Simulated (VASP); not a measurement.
Ru20N, 21 atoms in the cell. The cell holds a slab with vacuum, 21 atoms: a = 5.412 Å, b = 5.412 Å, c = 22.564 Å, α = 90.00°, β = 90.00°, γ = 60.00°. The cell was built by a generator and needn't be a form met in nature.

```yaml
Program: VASP 6.6.1
Task: vibrations by finite differences of the free atoms
Functional: LDA
Potentials_or_basis: VASP PAW LDA potentials, release 64 (Ru_pv, N)
Cutoff: 520 eV
k_mesh: 6 × 6 × 1
Occupations: methfessel-paxton, width 0.15 eV
Spin: no spin polarisation
Dipole_correction: yes
Further_INCAR_settings: ALGO = Normal; EDIFF = 1e-06; ISYM = 0; IBRION = 5; POTIM = 0.015; NSW = 1
```

Potentials or basis: VASP PAW LDA potentials, release 64 (Ru_pv, N).

Command:

```sh
$ cat potpaw_LDA.64/Ru_pv/POTCAR potpaw_LDA.64/N/POTCAR > POTCAR
$ mpirun -np 8 vasp_std > vasp.out
```

Hardware: 8 MPI ranks on AMD EPYC 9R45 96-Core Processor (Zen 5) (shared host).

Q: How long does it take, and how much memory?

A: It took 34 min on 8 MPI ranks on AMD EPYC 9R45 96-Core Processor (Zen 5), with other jobs on the host, peak memory 0.35 GiB a rank. Counts: scf iterations 107, k points 20.
